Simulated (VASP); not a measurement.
Level of theory: revPBE GGA, VASP's PBE PAW potentials (set 64) (plane waves; VASP 6.6.1).

The input files of a VASP run:

**INCAR**
```
SYSTEM = Yb
PREC = Accurate
ENCUT = 520
EDIFF = 1E-7
NELM = 100
ALGO = Normal
LREAL = .FALSE.
LASPH = .TRUE.
ISMEAR = 1
SIGMA = 0.1
GGA = RE
LMAXMIX = 6
LWAVE = .FALSE.
LCHARG = .FALSE.
ISIF = 2
```

KPOINTS:
```
Automatic mesh
0
Gamma
11 11 11
0 0 0
```

File POSCAR:
```
Yb
1
    0.0000000000     2.7130145749     2.7130145749
    2.7130145749     0.0000000000     2.7130145749
    2.7130145749     2.7130145749     0.0000000000
Yb
1
Direct
  0.0000000000   0.0000000000   0.0000000000
```

POTCAR, in this order: Yb_2 (PBE.64 set). Program: vasp_std.

The resulting files:

File OUTCAR:
```
 ion  position               nearest neighbor table
   1  0.000  0.000  0.000-
  LATTYP: Found a face centered cubic cell.
 ALAT       =     5.4260291498
 Subroutine PRICEL returns:
 Original cell was already a primitive cell.
 Subroutine GETGRP returns: Found 48 space group operations
The static configuration has the point symmetry O_h .
The dynamic configuration has the point symmetry O_h .
 Subroutine INISYM returns: Found 48 space group operations
 Subroutine IBZKPT returns following result:
 Found     56 irreducible k-points:

 Following reciprocal coordinates:
            Coordinates               Weight
  0.000000  0.000000  0.000000      1.000000
  0.090909  0.000000  0.000000      8.000000
  0.181818  0.000000  0.000000      8.000000
  0.272727  0.000000  0.000000      8.000000
  0.363636  0.000000  0.000000      8.000000
  0.454545  0.000000  0.000000      8.000000
  0.090909  0.090909  0.000000      6.000000
  0.181818  0.090909  0.000000     24.000000
  0.272727  0.090909  0.000000     24.000000
  0.363636  0.090909  0.000000     24.000000
  0.454545  0.090909  0.000000     24.000000
 -0.454545  0.090909  0.000000     24.000000
 -0.363636  0.090909  0.000000     24.000000
 -0.272727  0.090909  0.000000     24.000000
 -0.181818  0.090909  0.000000     24.000000
 -0.090909  0.090909  0.000000     12.000000
  0.181818  0.181818  0.000000      6.000000
  0.272727  0.181818  0.000000     24.000000
  0.363636  0.181818  0.000000     24.000000
  0.454545  0.181818  0.000000     24.000000
 -0.454545  0.181818  0.000000     24.000000
 -0.363636  0.181818  0.000000     24.000000
 -0.272727  0.181818  0.000000     24.000000
 -0.181818  0.181818  0.000000     12.000000
  0.272727  0.272727  0.000000      6.000000
  0.363636  0.272727  0.000000     24.000000
  0.454545  0.272727  0.000000     24.000000
 -0.454545  0.272727  0.000000     24.000000
 -0.363636  0.272727  0.000000     24.000000
 -0.272727  0.272727  0.000000     12.000000
  0.363636  0.363636  0.000000      6.000000
  0.454545  0.363636  0.000000     24.000000
 -0.454545  0.363636  0.000000     24.000000
 -0.363636  0.363636  0.000000     12.000000
  0.454545  0.454545  0.000000      6.000000
 -0.454545  0.454545  0.000000     12.000000
  0.272727  0.181818  0.090909     24.000000
  0.363636  0.181818  0.090909     48.000000
  0.454545  0.181818  0.090909     48.000000
 -0.454545  0.181818  0.090909     48.000000
   k-points           NKPTS =     56   k-points in BZ     NKDIM =     56   number of bands    NBANDS=      8
   number of dos      NEDOS =    301   number of ions     NIONS =      1
   total plane-waves  NPLWV =  27000
   dimension x,y,z NGX =    30 NGY =   30 NGZ =   30
   dimension x,y,z NGXF=    60 NGYF=   60 NGZF=   60
   ions per type =               1
   PREC   = accura    normal or accurate (medium, high low for compatibility)
   ISTART =      0    job   : 0-new  1-cont  2-samecut
   ICHARG =      2    charge: 1-file 2-atom 10-const
   ISPIN  =      1    spin polarized calculation?
   LNONCOLLINEAR =      F non collinear calculations
   LSORBIT =      F    spin-orbit coupling
   INIWAV =      1    electr: 0-lowe 1-rand  2-diag
   ENCUT  =  520.0 eV  38.22 Ry    6.18 a.u.   7.13  7.13  7.13*2*pi/ulx,y,z
   NELM   =    100;   NELMIN=  2; NELMDL= -5     # of ELM steps
   EDIFF  = 0.1E-06   stopping-criterion for ELM
   LREAL  =      F    real-space projection
   NLSPLINE    = F    spline interpolate recip. space projectors
   LMAXMIX     =    6 max onsite mixed and CHGCAR
   VOSKOWN=      0    Vosko Wilk Nusair interpolation
...
```

File OSZICAR:
```
       N       E                     dE             d eps       ncg     rms          rms(c)
DAV:   1     0.291653386185E+01    0.29165E+01   -0.43140E+03   944   0.860E+02
DAV:   2    -0.120646420239E+01   -0.41230E+01   -0.40203E+01  1136   0.483E+01
DAV:   3    -0.123532549918E+01   -0.28861E-01   -0.28859E-01  1352   0.455E+00
DAV:   4    -0.123535540522E+01   -0.29906E-04   -0.29904E-04  1168   0.130E-01
DAV:   5    -0.123535550117E+01   -0.95949E-07   -0.95854E-07  1264   0.508E-03    0.783E+00
DAV:   6    -0.124567724504E+01   -0.10322E-01   -0.16486E-03  1064   0.385E-01    0.469E+00
DAV:   7    -0.125185415393E+01   -0.61769E-02   -0.35657E-03  1064   0.613E-01    0.591E-02
DAV:   8    -0.125189602344E+01   -0.41870E-04   -0.69681E-05  1032   0.896E-02    0.186E-02
DAV:   9    -0.125190054646E+01   -0.45230E-05   -0.71886E-06  1200   0.299E-02    0.329E-03
DAV:  10    -0.125189966389E+01    0.88256E-06   -0.19221E-06   960   0.111E-02    0.284E-03
DAV:  11    -0.125189973831E+01   -0.74412E-07   -0.50751E-08   688   0.216E-03
   1 F= -.12518997E+01 E0= -.12518620E+01  d E =-.113311E-03
```

**OUTCAR**
```
------------------------ aborting loop because EDIFF is reached ----------------------------------------
  FORCE on cell =-STRESS in cart. coord.  units (eV):
  Direction    XX          YY          ZZ          XY          YZ          ZX
  --------------------------------------------------------------------------------------
  Total        0.2130044      0.2130044      0.2130044     -0.0000000     -0.0000000      0.0000000
  in kB        8.5450138      8.5450138      8.5450138     -0.0000000     -0.0000000      0.0000000
  external PRESSURE =       8.5450138 kB  Pullay stress =       0.0000000 kB
  volume of cell :       39.94
      direct lattice vectors                 reciprocal lattice vectors
     0.000000000  2.713014575  2.713014575    -0.184296835  0.184296835  0.184296835
     2.713014575  0.000000000  2.713014575     0.184296835 -0.184296835  0.184296835
     2.713014575  2.713014575  0.000000000     0.184296835  0.184296835 -0.184296835
 POSITION                                       TOTAL-FORCE (eV/Angst)
 -----------------------------------------------------------------------------------
      0.00000      0.00000      0.00000         0.000000      0.000000      0.000000
 -----------------------------------------------------------------------------------
    total drift:                               -0.000000     -0.000000     -0.000000
  FREE ENERGIE OF THE ION-ELECTRON SYSTEM (eV)
  ---------------------------------------------------
  free  energy   TOTEN  =        -1.2518997383 eV

  energy  without entropy=       -1.2517864276  energy(sigma->0) =       -1.25186197
```
(Selected blocks of OUTCAR.)

The 4f electrons are frozen in the core of the potential, which treats Yb as divalent, so the 4f levels are missing from the bands. The 4f shell of divalent Yb is full and carries no moment.

The crystal is elemental Yb in the fcc structure. This cell is one point of a volume scan, at 0.94 of the reference volume.
